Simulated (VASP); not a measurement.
VASP runs on Al3Sc (atoms displaced from the space group 221 structure) share one base input (PBE GGA, plane waves, VASP's PBE PAW potentials (set 64)) and change the settings named in each case.

**KPOINTS**
```
Automatic mesh
0
Gamma
8 8 8
0 0 0
```

File POSCAR:
```
Al3Sc
1
    4.1000000000     0.0000000000     0.0000000000
    0.0000000000     4.1000000000     0.0000000000
    0.0000000000     0.0000000000     4.1000000000
Sc Al
1 3
Direct
  0.0072530000  -0.0061470000  -0.0066380000
  0.0038780000   0.4862700000   0.5089330000
  0.4898000000   0.0146970000   0.4855380000
  0.4990690000   0.5051800000   0.0121670000
```

### INCAR
```
! general
SYSTEM =Al3Sc
PREC   =Accurate
ENCUT  =300
LREAL  =.FALSE.   ! projection in real space or not
LASPH  =.TRUE.   ! aspherical one-centre terms

! electronic loop
EDIFF  =1E-6
NELM   =100   ! most electronic steps
ALGO   =Normal   ! blocked Davidson
LMAXMIX=4

! smearing
ISMEAR =0   ! Gaussian
SIGMA  =0.1

! functional
GGA    =PE   ! PBE

! ions
ISIF   =2

! output
LWAVE  =.FALSE.
LCHARG =.FALSE.
```

POTCAR, in this order: Sc_sv Al (PBE.64 set). Program: vasp_std.

| change | E(σ→0) (eV/atom) | pressure (GPa) | largest force (eV/Å) | −TS (eV) |
|---|---|---|---|---|
| base run | -4.8044 | 0.63 | 0.668 | -0.0082 |
| SIGMA = 0.03, KPOINTS 6×6×6 Γ-centred mesh | -4.8004 | 0.46 | 0.671 | -0.0023 |
| KPOINTS 6×6×6 Γ-centred mesh | -4.8008 | 0.52 | 0.668 | -0.0117 |
| SIGMA = 0.3, KPOINTS 6×6×6 Γ-centred mesh | -4.8025 | 0.68 | 0.664 | -0.0681 |
| SIGMA = 0.03, KPOINTS 7×7×7 Γ-centred mesh | -4.8042 | 0.54 | 0.672 | -0.0014 |
| KPOINTS 7×7×7 Γ-centred mesh | -4.8044 | 0.53 | 0.672 | -0.0088 |
| SIGMA = 0.3, KPOINTS 7×7×7 Γ-centred mesh | -4.8052 | 0.65 | 0.668 | -0.0598 |
| SIGMA = 0.03 | -4.8040 | 0.57 | 0.668 | -0.0014 |
| SIGMA = 0.3 | -4.8048 | 0.70 | 0.666 | -0.0603 |
| SIGMA = 0.03, KPOINTS 9×9×9 Γ-centred mesh | -4.8016 | 0.60 | 0.662 | -0.0026 |
| KPOINTS 9×9×9 Γ-centred mesh | -4.8023 | 0.61 | 0.667 | -0.0115 |
| SIGMA = 0.3, KPOINTS 9×9×9 Γ-centred mesh | -4.8038 | 0.70 | 0.666 | -0.0646 |
| KPOINTS 1×1×1 Γ-centred mesh | -3.6364 | 9.61 | 0.600 | 0.0000 |
 Energies of different potentials or functionals have different zeros.  At 300 eV the pressure can carry a Pulay error.

Left out are runs that ran out of time, are held back, or changed the cell or the kind of run, fixed moments of cells without a moment, rows past the twelfth, gaps on odd meshes, pressures of charged cells and columns that move by less than the noise.

The structure is a typed Al3Sc crystal. The cell was not relaxed at this level, its atoms were moved at random.
